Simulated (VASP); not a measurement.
OSZICAR of a VASP run on Ga35CN35:

### OSZICAR
```
...
RMM:   6    -0.424875798183E+03   -0.74943E-05   -0.14202E-04   734   0.227E-02    0.148E-02
RMM:   7    -0.424875799651E+03   -0.14682E-05   -0.29756E-05   474   0.106E-02
  12 F= -.42487580E+03 E0= -.42487580E+03  d E =-.416566E-01  mag=     2.0000
       N       E                     dE             d eps       ncg     rms          rms(c)
DAV:   1    -0.424884165801E+03   -0.83676E-02   -0.52721E+00   720   0.592E+00    0.451E-01
RMM:   2    -0.424893382294E+03   -0.92165E-02   -0.10688E-01   720   0.722E-01    0.201E-01
RMM:   3    -0.424894657672E+03   -0.12754E-02   -0.17653E-02   801   0.274E-01    0.145E-01
RMM:   4    -0.424894354378E+03    0.30329E-03   -0.22974E-03   731   0.109E-01    0.732E-02
RMM:   5    -0.424894379803E+03   -0.25425E-04   -0.70972E-04   731   0.600E-02    0.310E-02
RMM:   6    -0.424894390034E+03   -0.10231E-04   -0.19065E-04   780   0.261E-02    0.170E-02
RMM:   7    -0.424894392127E+03   -0.20936E-05   -0.37998E-05   495   0.120E-02
  13 F= -.42489439E+03 E0= -.42489439E+03  d E =-.602490E-01  mag=     2.0000
       N       E                     dE             d eps       ncg     rms          rms(c)
DAV:   1    -0.424916136241E+03   -0.21746E-01   -0.40628E+00   720   0.520E+00    0.349E-01
RMM:   2    -0.424921913124E+03   -0.57769E-02   -0.70567E-02   720   0.590E-01    0.151E-01
RMM:   3    -0.424922882998E+03   -0.96987E-03   -0.12495E-02   806   0.228E-01    0.119E-01
RMM:   4    -0.424922674517E+03    0.20848E-03   -0.14558E-03   736   0.879E-02    0.644E-02
RMM:   5    -0.424922666152E+03    0.83652E-05   -0.50936E-04   724   0.512E-02    0.272E-02
RMM:   6    -0.424922672412E+03   -0.62600E-05   -0.12995E-04   733   0.219E-02    0.139E-02
RMM:   7    -0.424922673279E+03   -0.86694E-06   -0.26786E-05   471   0.103E-02
  14 F= -.42492267E+03 E0= -.42492267E+03  d E =-.282812E-01  mag=     2.0000
       N       E                     dE             d eps       ncg     rms          rms(c)
DAV:   1    -0.424926493493E+03   -0.38211E-02   -0.62022E+00   720   0.642E+00    0.430E-01
RMM:   2    -0.424935317972E+03   -0.88245E-02   -0.10755E-01   720   0.729E-01    0.187E-01
RMM:   3    -0.424936800983E+03   -0.14830E-02   -0.19080E-02   807   0.282E-01    0.147E-01
RMM:   4    -0.424936483661E+03    0.31732E-03   -0.22161E-03   736   0.109E-01    0.799E-02
RMM:   5    -0.424936471235E+03    0.12425E-04   -0.78159E-04   723   0.634E-02    0.336E-02
RMM:   6    -0.424936481602E+03   -0.10366E-04   -0.20434E-04   790   0.271E-02    0.172E-02
RMM:   7    -0.424936482777E+03   -0.11759E-05   -0.41207E-05   532   0.128E-02
  15 F= -.42493648E+03 E0= -.42493648E+03  d E =-.420907E-01  mag=     2.0000
       N       E                     dE             d eps       ncg     rms          rms(c)
DAV:   1    -0.424946419004E+03   -0.99374E-02   -0.43948E+00   720   0.541E+00    0.360E-01
RMM:   2    -0.424952726967E+03   -0.63080E-02   -0.75024E-02   720   0.611E-01    0.155E-01
RMM:   3    -0.424953711287E+03   -0.98432E-03   -0.12949E-02   790   0.234E-01    0.117E-01
RMM:   4    -0.424953496565E+03    0.21472E-03   -0.15616E-03   739   0.918E-02    0.694E-02
RMM:   5    -0.424953489422E+03    0.71432E-05   -0.59384E-04   722   0.542E-02    0.271E-02
RMM:   6    -0.424953502479E+03   -0.13057E-04   -0.16939E-04   778   0.237E-02    0.140E-02
RMM:   7    -0.424953503119E+03   -0.63931E-06   -0.21679E-05   443   0.101E-02
  16 F= -.42495350E+03 E0= -.42495350E+03  d E =-.170203E-01  mag=     2.0000
       N       E                     dE             d eps       ncg     rms          rms(c)
DAV:   1    -0.424953171243E+03    0.33124E-03   -0.21193E+00   736   0.375E+00    0.250E-01
RMM:   2    -0.424956211150E+03   -0.30399E-02   -0.36151E-02   720   0.424E-01    0.108E-01
RMM:   3    -0.424956686630E+03   -0.47548E-03   -0.62674E-03   790   0.163E-01    0.815E-02
RMM:   4    -0.424956583524E+03    0.10311E-03   -0.76429E-04   741   0.639E-02    0.482E-02
RMM:   5    -0.424956580624E+03    0.28996E-05   -0.28424E-04   722   0.375E-02    0.188E-02
RMM:   6    -0.424956586592E+03   -0.59673E-05   -0.77747E-05   614   0.164E-02
  17 F= -.42495659E+03 E0= -.42495659E+03  d E =-.201038E-01  mag=     2.0000
       N       E                     dE             d eps       ncg     rms          rms(c)
DAV:   1    -0.424959763215E+03   -0.31826E-02   -0.46099E+00   720   0.555E+00    0.374E-01
RMM:   2    -0.424966569980E+03   -0.68068E-02   -0.80045E-02   720   0.634E-01    0.162E-01
RMM:   3    -0.424967698987E+03   -0.11290E-02   -0.14278E-02   799   0.245E-01    0.124E-01
RMM:   4    -0.424967474388E+03    0.22460E-03   -0.16453E-03   743   0.949E-02    0.731E-02
RMM:   5    -0.424967453829E+03    0.20559E-04   -0.63097E-04   722   0.567E-02    0.289E-02
RMM:   6    -0.424967464011E+03   -0.10182E-04   -0.16309E-04   780   0.245E-02    0.146E-02
RMM:   7    -0.424967464438E+03   -0.42651E-06   -0.27319E-05   461   0.110E-02
  18 F= -.42496746E+03 E0= -.42496746E+03  d E =-.108778E-01  mag=     2.0000
       N       E                     dE             d eps       ncg     rms          rms(c)
DAV:   1    -0.424967490525E+03   -0.26514E-04   -0.35057E-01   768   0.153E+00    0.103E-01
RMM:   2    -0.424968014266E+03   -0.52374E-03   -0.61006E-03   720   0.175E-01    0.452E-02
RMM:   3    -0.424968103575E+03   -0.89309E-04   -0.11062E-03   805   0.678E-02    0.347E-02
RMM:   4    -0.424968087003E+03    0.16572E-04   -0.12389E-04   730   0.261E-02    0.206E-02
RMM:   5    -0.424968085607E+03    0.13958E-05   -0.49348E-05   622   0.158E-02
  19 F= -.42496809E+03 E0= -.42496809E+03  d E =-.114990E-01  mag=     2.0000
       N       E                     dE             d eps       ncg     rms          rms(c)
DAV:   1    -0.424969527837E+03   -0.14408E-02   -0.16009E+00   736   0.326E+00    0.232E-01
RMM:   2    -0.424972028911E+03   -0.25011E-02   -0.29203E-02   720   0.376E-01    0.985E-02
RMM:   3    -0.424972379507E+03   -0.35060E-03   -0.50001E-03   796   0.142E-01    0.725E-02
RMM:   4    -0.424972280083E+03    0.99423E-04   -0.63181E-04   730   0.583E-02    0.322E-02
RMM:   5    -0.424972287943E+03   -0.78598E-05   -0.19124E-04   754   0.305E-02    0.157E-02
RMM:   6    -0.424972288813E+03   -0.87019E-06   -0.39055E-05   519   0.129E-02
  20 F= -.42497229E+03 E0= -.42497229E+03  d E =-.420321E-02  mag=     2.0000
       N       E                     dE             d eps       ncg     rms          rms(c)
DAV:   1    -0.424972289799E+03   -0.18555E-05   -0.10388E-02   864   0.263E-01    0.199E-02
RMM:   2    -0.424972308548E+03   -0.18750E-04   -0.20827E-04   720   0.320E-02    0.912E-03
RMM:   3    -0.424972310952E+03   -0.24039E-05   -0.34148E-05   525   0.124E-02    0.631E-03
RMM:   4    -0.424972310717E+03    0.23524E-06   -0.64318E-06   430   0.556E-03
  21 F= -.42497231E+03 E0= -.42497231E+03  d E =-.422511E-02  mag=     2.0000
       N       E                     dE             d eps       ncg     rms          rms(c)
DAV:   1    -0.424973525839E+03   -0.12149E-02   -0.69491E-01   736   0.214E+00    0.148E-01
RMM:   2    -0.424974538492E+03   -0.10127E-02   -0.12274E-02   721   0.246E-01    0.640E-02
RMM:   3    -0.424974692720E+03   -0.15423E-03   -0.22277E-03   807   0.948E-02    0.492E-02
RMM:   4    -0.424974644404E+03    0.48316E-04   -0.26998E-04   725   0.384E-02    0.193E-02
RMM:   5    -0.424974645214E+03   -0.80988E-06   -0.81055E-05   710   0.202E-02
  22 F= -.42497465E+03 E0= -.42497465E+03  d E =-.233450E-02  mag=     2.0000
       N       E                     dE             d eps       ncg     rms          rms(c)
DAV:   1    -0.424974702655E+03   -0.58251E-04   -0.69023E-02   768   0.676E-01    0.487E-02
RMM:   2    -0.424974811734E+03   -0.10908E-03   -0.13014E-03   721   0.804E-02    0.214E-02
RMM:   3    -0.424974830098E+03   -0.18364E-04   -0.24666E-04   799   0.313E-02    0.171E-02
RMM:   4    -0.424974825297E+03    0.48015E-05   -0.31445E-05   489   0.130E-02
  23 F= -.42497483E+03 E0= -.42497483E+03  d E =-.251458E-02  mag=     2.0000
       N       E                     dE             d eps       ncg     rms          rms(c)
DAV:   1    -0.424975697323E+03   -0.86722E-03   -0.68110E-01   736   0.212E+00    0.143E-01
RMM:   2    -0.424976631991E+03   -0.93467E-03   -0.11391E-02   722   0.240E-01    0.630E-02
RMM:   3    -0.424976779353E+03   -0.14736E-03   -0.21015E-03   805   0.921E-02    0.469E-02
RMM:   4    -0.424976737765E+03    0.41587E-04   -0.24444E-04   724   0.370E-02    0.178E-02
RMM:   5    -0.424976739278E+03   -0.15123E-05   -0.71998E-05   705   0.190E-02
  24 F= -.42497674E+03 E0= -.42497674E+03  d E =-.191398E-02  mag=     2.0000
       N       E                     dE             d eps       ncg     rms          rms(c)
DAV:   1    -0.424976758245E+03   -0.20479E-04   -0.14605E-02   848   0.310E-01    0.231E-02
RMM:   2    -0.424976781915E+03   -0.23670E-04   -0.27792E-04   722   0.376E-02    0.104E-02
RMM:   3    -0.424976786213E+03   -0.42978E-05   -0.52025E-05   574   0.149E-02    0.773E-03
RMM:   4    -0.424976785757E+03    0.45600E-06   -0.79496E-06   436   0.643E-03
  25 F= -.42497679E+03 E0= -.42497679E+03  d E =-.196046E-02  mag=     2.0000
       N       E                     dE             d eps       ncg     rms          rms(c)
DAV:   1    -0.424976997029E+03   -0.21082E-03   -0.44470E-01   736   0.171E+00    0.115E-01
RMM:   2    -0.424977617903E+03   -0.62087E-03   -0.74045E-03   721   0.191E-01    0.480E-02
RMM:   3    -0.424977713897E+03   -0.95994E-04   -0.13437E-03   800   0.731E-02    0.368E-02
RMM:   4    -0.424977685841E+03    0.28056E-04   -0.15403E-04   724   0.293E-02    0.141E-02
RMM:   5    -0.424977686811E+03   -0.96965E-06   -0.46247E-05   566   0.153E-02
  26 F= -.42497769E+03 E0= -.42497769E+03  d E =-.901054E-03  mag=     2.0000
```

Q: Which electronic solver shows in the log?

A: Both blocked Davidson and RMM-DIIS: each ionic step opens with a Davidson iteration (DAV) and goes on with RMM-DIIS (RMM). The INCAR had ALGO = Fast.

Q: How was spin treated?

A: Collinear spin (ISPIN = 2): the summary line carries one mag value, 2.00 μB in the cell.

Q: Can the final energy be trusted as converged?

A: The calculation finished and met its thresholds. It stopped with EDIFF = 1E-5, NELM = 100, NSW = 70 and EDIFFG = -0.03 after 26 ionic steps (PBE GGA, plane waves, VASP's PBE PAW potentials (set 64)).  The supercell is sampled at Γ alone, which is coarse: total energies, pressure and levels can be off, energies of defects by several tenths of an eV.

The cell is a supercell with a defect, built from GaN (wurtzite): C_Ga-vac_N. The total moment is imposed (NUPDOWN), so this need not be the lowest spin state.
